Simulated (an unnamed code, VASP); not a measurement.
## SiC (honeycomb SiC, 1 layer) in two plane-wave programs

Wanted: the spread between two codes on one cell, functional and k mesh. The structure shown is the end of the unnamed-code relaxation below.

Program: the unnamed code. Level of theory: plane waves, with VASP 6.6.1 beside it; PBE. Results are calculated unless marked as measured.

## Step 1: The structure

The cell holds 2 atoms: 1 C and 1 Si. Cell: a = 3.097 Å, b = 3.097 Å, c = 16.000 Å, α = 90.0°, β = 90.0°, γ = 120.0°. Vacuum lies along c.

## Step 2: unnamed code: relaxation, PBE

The unnamed code runs on its default PAW (the set named soft_2) files.

This run makes the geometry at which the two programs are then compared.

Contents of input.yaml:

```yaml
crystal:
  lattice:
    - [3.1, 0.0, 0.0]
    - [-1.55, 2.6846787517, 0.0]
    - [0.0, 0.0, 16.0]
  atoms:
    - { symbol: C, position: [0.6666666667, 0.3333333333, 0.5] }
    - { symbol: Si, position: [0.3333333333, 0.6666666667, 0.5] }
kpoints:
  mp_grid: { grid: [12, 12, 1] }
hamiltonian:
  xc: pbe
scf:
  occupations: { method: fermi_dirac, width: 0.05 }
  convergence: { dr2_threshold: 1.0e-08 }
efield:
  axis: 3
  dipole_correction: true
  ramp_position: 0.97
  ramp_width: 0.04
relax:
  f_tol: 0.01
  cell: { fix: [c, alpha, beta] }
output:
  write_potential: true
  write_density: true
  volumetric_format: npy
```

Started as:

```bash
$ dft run input.yaml --threads 2 --pin off --max-ram 4096MiB --backend cpu --events-out ev --progress --plain --runs-dir out
```

Numbers of over 12 decimals in the logs are rounded to 6 here.

Log:

```text
Warning: relax.cell: scf.convergence.dr2_threshold = 1e-8 eV is looser than the 2e-10 eV advised for a relaxation that steers and ends on the stress (1e-10 eV for each atom of the cell: 2). What an SCF threshold leaves in a stress goes as its square root, and in the free energy as the threshold itself, and one threshold admits the most on a small cell: [figures from the program's tests cut] Set scf.convergence.dr2_threshold to 2e-10 eV or tighter. The threshold is an SCF's pass mark: one that does not reach it within its budget of iterations ends unconverged, or closes short of it on a stop that the run arms, and scf.convergence.dr2_threshold's page says what that costs each kind of run
Engine: dft, x86_64-unknown-linux-gnu
Pseudopotentials: kind: paw
Pseudopotential: C, paw, valence charge 4, recommended cutoff 420 eV (normal), C.paw
Pseudopotential: Si, paw, valence charge 4, recommended cutoff 420 eV (normal), Si.paw
Functional definition: PBE
  parameter kappa = 0.804
  parameter beta = 0.066725
  exchange = pbe_x(kappa = kappa, mu = beta*pi^2/3)
  correlation = pbe_c(beta = beta)
Crystal: 2 atoms, lattice volume = 133.160 Å³
Basis set: ecut = 420 eV, 2573 PW (Γ), exchange–correlation on 48×48×216 points (8 copies of the dense FFT grid, shifted against one another)
Bands: 8, of which v1, the nominal top of the filled ones, is band 4 counted from 1 (3 counted from 0)
Symmetry: 6 space group operations
k-points: 19 of 144 (time reversal used)
Non-local potential: C, projectors of the file, l = 0: 2, l = 1: 2, l = 2: 1
Non-local potential: Si, projectors of the file, l = 0: 2, l = 1: 2, l = 2: 2
PAW form: soft (Blöchl's): semilocal exchange-correlation on the pseudo side does not see the compensation charge
PAW one-centre angular grid: C, 110 points (default); XC on 64 Gauss nodes
PAW one-centre angular grid: Si, 110 points (default); XC on 64 Gauss nodes
Initial density: superposition of atomic densities (neutral atoms: chi_scale 0, normalization atom), corrected by the library's trained network
Initial wavefunctions: pseudopotential atomic-orbital guess
Functional: x = pbe(κ = 0.804, μ = 0.219515), c = pbe(β = 0.066725)
SCF iter   1: F=—  HF=-886.151575 eV  |F-HF|=—  |Δ(HF+E_count)|=         —  Δρ=1.33e-3  dr2=2.45e-3  ethr=1.77e-3  p=0.000 e·Å  D=3.65e-4 V/Å  ΔV_dip=-0.01 eV  dr2_dipole=1.96e-7  V_vac-E_F(+/−)=3.92/3.93 eV  ⟨swp⟩=7.4  Hψ=1503  notcnv=0
efield: sawtooth ramp at fractional position 0.9700 (set: `efield.ramp_position`, or a place that a band, a saddle search or an elastic batch's reference lends), width 0.0400; the density the first Hamiltonian is built on has a dipole p = 0.000 e·Å; the dipole correction subtracts the counter field D = 3.65e-4 V/Å, which shifts the + side's vacuum level by -0.01 eV against the − side's; the planar-averaged density in the ramp window peaks in size at 3.1e-5 e/Å³
preconditioner: auto → none  [insulator: Δε(μ)=2.532 eV  Ē_g=11.380 eV  σ=0.050 eV  W_gap=1.00  n_scr=8 (ndim 8)  ℏωp=9.1 eV  f_vac=0.705  D(μ)=0.00/eV (n_scr^D=0)  ε∞_Penn≈1.6]
SCF iter   2: F=—  HF=-886.152491 eV  |F-HF|=—  |Δ(HF+E_count)|=   9.17e-4  Δρ=6.19e-4  dr2=5.30e-4  ethr=3.06e-5  p=0.000 e·Å  D=1.59e-7 V/Å  ΔV_dip=-0.00 eV  dr2_dipole=5.39e-8  V_vac-E_F(+/−)=3.85/3.85 eV  ⟨swp⟩=2.9  Hψ=432  notcnv=0
SCF iter   3: F=—  HF=-886.153002 eV  |F-HF|=—  |Δ(HF+E_count)|=   5.11e-4  Δρ=4.51e-4  dr2=3.19e-4  ethr=6.63e-6  p=0.000 e·Å  D=3.56e-4 V/Å  ΔV_dip=-0.01 eV  dr2_dipole=5.96e-7  V_vac-E_F(+/−)=3.78/3.79 eV  ⟨swp⟩=2.1  Hψ=294  notcnv=0
SCF iter   4: F=—  HF=-886.152960 eV  |F-HF|=—  |Δ(HF+E_count)|=   4.24e-5  Δρ=9.60e-5  dr2=9.30e-6  ethr=3.99e-6  p=-0.000 e·Å  D=-6.66e-5 V/Å  ΔV_dip=0.00 eV  dr2_dipole=3.04e-8  V_vac-E_F(+/−)=3.79/3.79 eV  ⟨swp⟩=2.6  Hψ=241  notcnv=0
SCF iter   5: F=—  HF=-886.153017 eV  |F-HF|=—  |Δ(HF+E_count)|=   5.75e-5  Δρ=3.21e-5  dr2=3.63e-6  ethr=1.16e-7  p=0.000 e·Å  D=3.08e-4 V/Å  ΔV_dip=-0.00 eV  dr2_dipole=5.08e-7  V_vac-E_F(+/−)=3.79/3.79 eV  ⟨swp⟩=2.2  Hψ=258  notcnv=0
SCF iter   6: F=—  HF=-886.153017 eV  |F-HF|=—  |Δ(HF+E_count)|=   7.08e-9  Δρ=1.62e-5  dr2=7.79e-7  ethr=4.54e-8  p=-0.000 e·Å  D=-1.28e-4 V/Å  ΔV_dip=0.00 eV  dr2_dipole=9.05e-8  V_vac-E_F(+/−)=3.79/3.79 eV  ⟨swp⟩=2.1  Hψ=195  notcnv=0
SCF iter   7: F=—  HF=-886.153017 eV  |F-HF|=—  |Δ(HF+E_count)|=   2.30e-8  Δρ=3.20e-6  dr2=1.48e-8  ethr=9.74e-9  p=-0.000 e·Å  D=-7.37e-6 V/Å  ΔV_dip=0.00 eV  dr2_dipole=3.57e-10  V_vac-E_F(+/−)=3.79/3.79 eV  ⟨swp⟩=2.5  Hψ=204  notcnv=0
[...]
efield: sawtooth ramp at fractional position 0.9700 (set: `efield.ramp_position`, or a place that a band, a saddle search or an elastic batch's reference lends), width 0.0400; the density the first Hamiltonian is built on has a dipole p = 0.000 e·Å; the dipole correction subtracts the counter field D = 8.64e-7 V/Å, which shifts the + side's vacuum level by -0.00 eV against the − side's; the planar-averaged density in the ramp window peaks in size at 4.3e-8 e/Å³
preconditioner: auto → none  [insulator: Δε(μ)=2.546 eV  Ē_g=11.376 eV  σ=0.050 eV  W_gap=1.00  n_scr=8 (ndim 8)  ℏωp=9.1 eV  f_vac=0.703  D(μ)=0.00/eV (n_scr^D=0)  ε∞_Penn≈1.6]
SCF iter   2: F=—  HF=-886.153164 eV  |F-HF|=—  |Δ(HF+E_count)|=   2.25e-5  Δρ=7.49e-5  dr2=7.45e-6  ethr=7.10e-7  p=-0.000 e·Å  D=-1.11e-6 V/Å  ΔV_dip=0.00 eV  dr2_dipole=5.19e-12  V_vac-E_F(+/−)=3.79/3.79 eV  ⟨swp⟩=2.0  Hψ=224  notcnv=0
SCF iter   3: F=—  HF=-886.153162 eV  |F-HF|=—  |Δ(HF+E_count)|=   1.87e-6  Δρ=1.69e-5  dr2=2.52e-7  ethr=9.32e-8  p=0.000 e·Å  D=2.15e-7 V/Å  ΔV_dip=-0.00 eV  dr2_dipole=5.67e-13  V_vac-E_F(+/−)=3.79/3.79 eV  ⟨swp⟩=2.1  Hψ=218  notcnv=0
SCF iter   4: F=-886.153162 eV  HF=-886.153162 eV  |F-HF|=5.75e-10  |Δ(HF+E_count)|=   1.02e-7  Δρ=2.83e-6  dr2=4.23e-9  ethr=1.25e-10  p=-0.000 e·Å  D=-1.06e-6 V/Å  ΔV_dip=0.00 eV  dr2_dipole=4.78e-12  V_vac-E_F(+/−)=3.79/3.79 eV  ⟨swp⟩=8.1  Hψ=956  notcnv=0
SCF 2 converged in 4 iterations: F = -886.153162 eV  dr2 = 4.23e-9
relax step   2: F+E_penalty+E_count = -886.15316158 eV  Δ(F+E_penalty+E_count) = -1.443e-4 eV  max|allowed force component| = 1.118e-5 eV/Å  Δτ_max = 0.0000 Å  P = -0.054 GPa  Ω = 133.017 Å³  energy of the carried Pulay correction = +3.732e-5 eV  fix = [c, alpha, beta]  reactions: c +0.000 GPa  (4 SCF iters, accepted)
[...]
relax step   3: F+E_penalty+E_count = -886.15323691 eV  Δ(F+E_penalty+E_count) = -7.533e-5 eV  max|allowed force component| = 5.006e-5 eV/Å  Δτ_max = 0.0000 Å  P = +0.000 GPa  Ω = 132.870 Å³  energy of the carried Pulay correction = +7.574e-5 eV  fix = [c, alpha, beta]  reactions: c +0.000 GPa  (4 SCF iters, accepted)
[...]
relax step   4: F+E_penalty+E_count = -886.15317527 eV  Δ(F+E_penalty+E_count) = +6.164e-5 eV  max|allowed force component| = 3.511e-5 eV/Å  Δτ_max = 0.0000 Å  P = -0.001 GPa  Ω = 132.870 Å³  fix = [c, alpha, beta]  reactions: c -0.000 GPa  stress off target by 9.04e-4 GPa on what of the cell is left free  SCF on the basis re-selected at this cell (its energy is not comparable with the rows above)  (3 SCF iters)
basis re-selected at this cell: Δ(F+E_penalty+E_count) = +6.164e-5 eV, ΔP = -0.001 GPa vs the last step (what re-selecting the basis moved, of the pressure what is left beyond the Pulay correction that the steps carried, after the strain that the cell walked since its last selection, with what the two solves' SCF thresholds leave and, on support functions, any second-order correction that the steps lacked; it is no m [...]
SCF converged after 3 iterations
Free energy (F): -886.153175 eV
Harris-Foulkes:  -886.153175 eV  (|F-HF|=5.65e-10)
Internal energy: -886.153175 eV  (E = F + TS)
E sigma→0 (E₀):  -886.153175 eV
Fermi energy:    -1.509569 eV
Dipole field:    D = 0.000001 V/Å  (p = 0.000001 e·Å, saw-weighted, corrected)
Work function:   Φ+ = 3.7854 eV   Φ− = 3.7855 eV
Levels:          The Fermi level and band energies are counted from a zero that moves with the ramp; work functions are not
--- Per-component energies (eV) ---
  E_band       = -66.894074
  E_kinetic    = 131.424137
  E_local      = -1577.097342  (includes V_loc(G=0)·N_el)
  E_nonlocal   = 52.682012
  E_hartree    = 720.806621
  E_xc         = -103.405793
  E_vxc        = -106.392997  (∫ρ·V_xc dr)
  E_paw        = -612.031879  (= ΣΔE_a)
  E_vpaw       = -9.122972  (= ΣTr[D̂ρ^β])
  E_aug_tail   = 0.000014  (compensation charges beyond the density's cutoff)
  E_efield     = 0.000000  (sawtooth field / dipole correction)
  E_vefield    = -0.000001  (∫n·V_field dr)
  E_ewald      = 501.469055
  E_smearing   = -0.000000  (= −TS)
  E_closure    = 0.000000  (closes the sum)
  Σ components = -886.153175   (vs F -886.153175, Δ=0.00e0)
--- Forces (eV/Å), atoms counted from 1 ---
  atom   1  C      0.00000000     0.00000000     0.00003665
  atom   2  Si     0.00000000    -0.00000000    -0.00003357
  max |Σ_I F_I| component: 3.08e-6 eV/Å
--- Stress (GPa, compression-positive) ---
       -0.000904       0.000000       0.000000
       -0.000000      -0.000904       0.000000
        0.000000       0.000000      -0.000038
  P = ⅓ Tr σ = -0.0006 GPa (-0.006 kbar)
--- Band table (eV; the first three rows and the last of 19) ---
  k-point 0: bands = ["-16.4399", "-6.5148", "-4.0878", "-4.0878", "0.3071", "2.0208", "2.3597", "3.5449"]
  k-point 1: bands = ["-16.3257", "-6.3953", "-4.5894", "-4.2235", "0.4971", "2.1483", "2.5170", "3.7043"]
  k-point 2: bands = ["-15.9871", "-6.0403", "-5.7916", "-4.5596", "0.9364", "2.5006", "2.8912", "3.5563"]
  k-point 18: bands = ["-12.9008", "-10.0221", "-8.4069", "-2.7544", "-0.1959", "4.1595", "4.4677", "6.0495"]
--- Relaxed structure (3 steps of the walk, 3 accepted, 1 SCFs on fresh bases) ---
  F+E_penalty+E_count = -886.15317527 eV   max|allowed force component| = 3.511e-5 eV/Å   (the final SCF, on the basis selected at the relaxed cell)
  cell:  # Å, volume = 132.8704 Å³
    - [3.096626, 0, 0]
    - [-1.548313, 2.681757, 0]
    - [0, 0, 16.0]
  atoms:
    - { symbol: C, position: [0.666667, 0.333333, 0.500000] }
    - { symbol: Si, position: [0.333333, 0.666667, 0.500000] }
```

It took 4 s on 2 threads of Intel Xeon Platinum 8559C (Emerald Rapids), shared host; peak memory 0.43 GiB.

## Step 3: VASP: single point, PBE

The same cell, functional, mesh and smearing now go to VASP, with its own data sets.

Lines of VASP's logs that name or quote its potential files are left out.

Contents of INCAR:

```
SYSTEM = SiC
PREC = Accurate
ENCUT = 600
EDIFF = 1E-06
NELM = 120
ISMEAR = -1
SIGMA = 0.05
LREAL = .FALSE.
ALGO = Normal
GGA = PE
NBANDS = 10
LORBIT = 11
LWAVE = .FALSE.
LCHARG = .FALSE.
ISIF = 2
LDIPOL = .TRUE.
IDIPOL = 3
DIPOL = 0.5 0.5 0.5
LVHAR = .TRUE.
LASPH = .TRUE.
GGA_COMPAT = .FALSE.
EFERMI = MIDGAP
NELMDL = -8
```

Contents of POSCAR:

```
SiC
1.0
    3.0966258448      0.0000000000      0.0000000000
   -1.5483129224      2.6817566476      0.0000000000
    0.0000000000      0.0000000000     16.0000000000
C Si
1 1
Direct
    0.6666666667      0.3333333333      0.4999998160
    0.3333333334      0.6666666666      0.4999998160
```

Contents of KPOINTS:

```
Automatic mesh
0
Gamma
12 12 1
0 0 0
```

Potentials, in the order of the species: C and Si (PBE family, release 64).

Started as:

```bash
$ mpirun -np 1 vasp_std
```

Log:

```text
[banner, memory and clock lines left out]
running    1 mpi-ranks, on    1 nodes
 distrk:  each k-point on    1 cores,    1 groups
 distr:  one band on    1 cores,    1 groups

 POSCAR found type information on POSCAR C Si
 POSCAR found :  2 types and       2 ions
 LDA part: xc-table for (Slater+PW92), standard interpolation
 POSCAR, INCAR and KPOINTS ok, starting setup
 FFT: planning ... GRIDC
 FFT: planning ... GRID_SOFT
 FFT: planning ... GRID
 WAVECAR not read
 entering main loop
       N       E                     dE             d eps       ncg     rms          rms(c)
DAV:   1     0.490015782840E+02    0.49002E+02   -0.29490E+03   380   0.611E+02
DAV:   2    -0.100503788314E+02   -0.59052E+02   -0.53517E+02   524   0.113E+02
DAV:   3    -0.167628247726E+02   -0.67124E+01   -0.66899E+01   522   0.461E+01
DAV:   4    -0.168943016482E+02   -0.13148E+00   -0.13142E+00   494   0.776E+00
DAV:   5    -0.168963680042E+02   -0.20664E-02   -0.20663E-02   610   0.900E-01
DAV:   6    -0.168963713009E+02   -0.32967E-05   -0.32965E-05   546   0.402E-02
DAV:   7    -0.168963713583E+02   -0.57422E-07   -0.57415E-07   634   0.408E-03
DAV:   8    -0.168963713585E+02   -0.22101E-09   -0.20778E-09   562   0.209E-04    0.970E+00
DAV:   9    -0.142126474168E+02    0.26837E+01   -0.12770E+01   460   0.153E+01    0.375E+00
DAV:  10    -0.141167830462E+02    0.95864E-01   -0.33430E-01   580   0.333E+00    0.195E+00
DAV:  11    -0.140635610113E+02    0.53222E-01   -0.74931E-02   592   0.153E+00    0.381E-01
DAV:  12    -0.140574881305E+02    0.60729E-02   -0.69124E-03   610   0.409E-01    0.181E-01
DAV:  13    -0.140535420736E+02    0.39461E-02   -0.42177E-03   522   0.262E-01    0.800E-02
DAV:  14    -0.140535646505E+02   -0.22577E-04   -0.71891E-04   488   0.135E-01    0.456E-02
DAV:  15    -0.140538910104E+02   -0.32636E-03   -0.57206E-04   442   0.996E-02    0.264E-02
DAV:  16    -0.140539946511E+02   -0.10364E-03   -0.65818E-05   470   0.325E-02    0.148E-02
DAV:  17    -0.140544123454E+02   -0.41769E-03   -0.48066E-05   470   0.324E-02    0.119E-02
DAV:  18    -0.140547698150E+02   -0.35747E-03   -0.46328E-05   474   0.237E-02    0.137E-02
DAV:  19    -0.140548821291E+02   -0.11231E-03   -0.10845E-05   492   0.139E-02    0.501E-03
DAV:  20    -0.140549383788E+02   -0.56250E-04   -0.37837E-06   460   0.701E-03    0.119E-03
DAV:  21    -0.140549466089E+02   -0.82301E-05   -0.39317E-07   482   0.226E-03    0.119E-03
DAV:  22    -0.140549491511E+02   -0.25422E-05   -0.16295E-07   480   0.158E-03    0.413E-04
DAV:  23    -0.140549493990E+02   -0.24794E-06   -0.14492E-08   534   0.539E-04
   1 F= -.14054949E+02 E0= -.14054949E+02  d E =-.148789E-11
```

OUTCAR, selected parts (step 3):

```text
ion  position               nearest neighbor table
   1  0.667  0.333  0.500-   2 1.79   2 1.79   2 1.79
   2  0.333  0.667  0.500-   1 1.79   1 1.79   1 1.79

  LATTYP: Found a hexagonal cell.
 ALAT       =     3.0966258448
 C/A-ratio  =     5.1669141840

 Subroutine GETGRP returns: Found 12 space group operations
 (whereof 12 operations were pure point group operations)

The static configuration has the point symmetry D_3h.

 Found     19 irreducible k-points:

   k-points           NKPTS =     19   k-points in BZ     NKDIM =     19   number of bands    NBANDS=     10

   dimension x,y,z NGX =    28 NGY =   28 NGZ =  128
   dimension x,y,z NGXF=    56 NGYF=   56 NGZF=  256

   ENCUT  =  600.0 eV  44.10 Ry    6.64 a.u.   6.18  6.18 31.96*2*pi/ulx,y,z

   NELECT =       8.0000    total number of electrons

 k-points in reciprocal lattice and weights: Automatic mesh
   0.00000000  0.00000000  0.00000000       0.007
   0.08333333  0.00000000  0.00000000       0.042
   0.16666667  0.00000000  0.00000000       0.042
   0.25000000  0.00000000  0.00000000       0.042
   0.33333333  0.00000000  0.00000000       0.042
   0.41666667  0.00000000  0.00000000       0.042
   0.50000000  0.00000000  0.00000000       0.021
   0.08333333  0.08333333  0.00000000       0.042
   0.16666667  0.08333333  0.00000000       0.083
[...]
0.33333333  0.25000000  0.00000000       0.083
   0.33333333  0.33333333  0.00000000       0.014

 dipolmoment           0.000000      0.000000      0.000024 electrons x Angstroem

 average (electrostatic) potential at core
       1 -56.0949       2 -91.6939

 E-fermi :  -1.6998

 k-point     1 :       0.0000    0.0000    0.0000
  band No.  band energies     occupation
      1     -16.6493      2.00000
      2      -6.7306      2.00000
      3      -4.3017      2.00000
      4      -4.3017      2.00000
      5       0.0949      0.00000
      6       1.8164      0.00000
      7       2.1614      0.00000
      8       3.3320      0.00000
      9       4.5377      0.00000
    ...

 k-point     2 :       0.0833    0.0000    0.0000
  band No.  band energies     occupation
      1     -16.5352      2.00000
      2      -6.6110      2.00000
      3      -4.8025      2.00000
      4      -4.4369      2.00000
      5       0.2847      0.00000
      6       1.9437      0.00000
      7       2.3184      0.00000
      8       3.4908      0.00000
      9       4.0034      0.00000
    ...

 k-point     3 :       0.1667    0.0000    0.0000
  band No.  band energies     occupation
      1     -16.1968      2.00000
      2      -6.2562      2.00000
      3      -6.0033      2.00000
      4      -4.7719      2.00000
      5       0.7237      0.00000
      6       2.2945      0.00000
      7       2.6913      0.00000
      8       3.3439      0.00000
      9       4.0670      0.00000
    ...

  Total       -0.0364765     -0.0364765     -0.0180727      0.0000000      0.0000000      0.0000000
  in kB       -0.4398413     -0.4398413     -0.2179243      0.0000000      0.0000000      0.0000000
  external PRESSURE =      -0.3658690 kB  Pullay stress =       0.0000000 kB

  energy-cutoff  :      600.00
  volume of cell :      132.87
      direct lattice vectors                 reciprocal lattice vectors
     3.096625845  0.000000000  0.000000000     0.322932136  0.186444956  0.000000000
    -1.548312922  2.681756648  0.000000000     0.000000000  0.372889912  0.000000000
     0.000000000  0.000000000 16.000000000     0.000000000  0.000000000  0.062500000

 POSITION                                       TOTAL-FORCE (eV/Angst)
 -----------------------------------------------------------------------------------
      1.54831      0.89392      8.00000        -0.000000      0.000000      0.000000
      0.00000      1.78784      8.00000         0.000000     -0.000000      0.000000
 -----------------------------------------------------------------------------------
    total drift:                                0.000000     -0.000000      0.003114

  FREE ENERGIE OF THE ION-ELECTRON SYSTEM (eV)
  ---------------------------------------------------
  free  energy   TOTEN  =       -14.0549493990 eV

  energy  without entropy=      -14.0549493990  energy(sigma->0) =      -14.05494940

 vacuum level on the upper side and lower side of the slab         2.063         2.062

 total charge
# of ion       s       p       d       tot
------------------------------------------
    1        0.846   1.689   0.000   2.535
    2        0.738   0.978   0.000   1.716
--------------------------------------------------
tot          1.584   2.667   0.000   4.251

[... 3 further parts left out ...]
```

## Step 4: Side by side

Known differences besides the potentials themselves: the cutoff is 420 eV in the unnamed code and 600 eV in VASP; the unnamed code's pressure holds a Pulay correction, VASP's none. Total energies have different zeros and are not compared.

Both answers:

```
              quantity  unnamed  VASP  difference
        pressure (GPa)    0.00  -0.04       +0.04
gap on the k mesh (eV)   2.544  2.536      +0.008
```

A gap on the mesh is an upper bound, since the band edges may lie between its points. Where the cell holds vacuum, a pressure given here is an average over it and none of the material.

## Step 5: Results

```yaml
difference_in_gap_on_the_k_mesh_single_point_pbe: 0.0080 eV
```

**Reading.** The difference in gap on the k mesh is 0.0080 eV (single point, PBE), within the 0.08 eV picked in this series as the mark of a large difference. How closely two codes agree says nothing of how well the functional describes the real material.

[Lines on the potential files, build, host, timing and source positions are cut from VASP's logs without a mark.]

[Logs are printed without paths, hosts, clocks, repeated set-up lines and the standing remarks that a program may print on its own settings, such as how far it seeks lower states.]

[Hosts, paths, dates, database ids (printed as entryN), source tags and the programs' standing remarks are cut or masked in the printed files.]

[VASP runs that did not converge can be left out without a line of their own.]
